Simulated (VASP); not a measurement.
OSZICAR of a VASP run on HfGe2 (space group Cmcm):

### OSZICAR
```
       N       E                     dE             d eps       ncg     rms          rms(c)
DAV:   1     0.629566274351E+03    0.62957E+03   -0.27740E+04  5599   0.307E+03
DAV:   2     0.591017074090E+02   -0.57046E+03   -0.55758E+03  4680   0.704E+02
DAV:   3    -0.421009777672E+02   -0.10120E+03   -0.98933E+02  5335   0.187E+02
DAV:   4    -0.470912735866E+02   -0.49903E+01   -0.49249E+01  5736   0.459E+01
DAV:   5    -0.471888215449E+02   -0.97548E-01   -0.97295E-01  5630   0.661E+00    0.562E+01
DAV:   6    -0.457377617387E+02    0.14511E+01   -0.42931E+00  6721   0.649E+00    0.351E+01
DAV:   7    -0.456046304515E+02    0.13313E+00   -0.14324E+00  5659   0.774E+00    0.367E+00
DAV:   8    -0.455680892184E+02    0.36541E-01   -0.20504E-01  6035   0.414E+00    0.164E+00
DAV:   9    -0.455668010253E+02    0.12882E-02   -0.56327E-02  5688   0.170E+00    0.502E-01
DAV:  10    -0.455660331784E+02    0.76785E-03   -0.92156E-03  5918   0.729E-01    0.354E-01
DAV:  11    -0.455659898288E+02    0.43350E-04   -0.10478E-03  6020   0.269E-01    0.128E-01
DAV:  12    -0.455659776750E+02    0.12154E-04   -0.11792E-04  5872   0.952E-02    0.353E-02
DAV:  13    -0.455659781924E+02   -0.51741E-06   -0.61433E-06  4935   0.169E-02
   1 F= -.45565978E+02 E0= -.45513057E+02  d E =-.105843E+00
```

Which electronic solver shows in the log?

It is blocked Davidson (ALGO = Normal, or the opening steps of other solvers). The INCAR had ALGO = Normal.

Can the final energy be trusted as converged?

The calculation finished and met its thresholds. It stopped with EDIFF = 1E-6, NELM = 100 (LDA (Ceperley-Alder, Perdew-Zunger), plane waves, VASP's LDA PAW potentials (set 64)).

The structure comes from a measured HfGe2 entry of the Crystallography Open Database, whose conditions weren't checked. The cell was not relaxed at this level. The run is one of a series of settings (KPOINTS 6×6×6 Γ-centred mesh against the base run), some of them coarse on purpose.
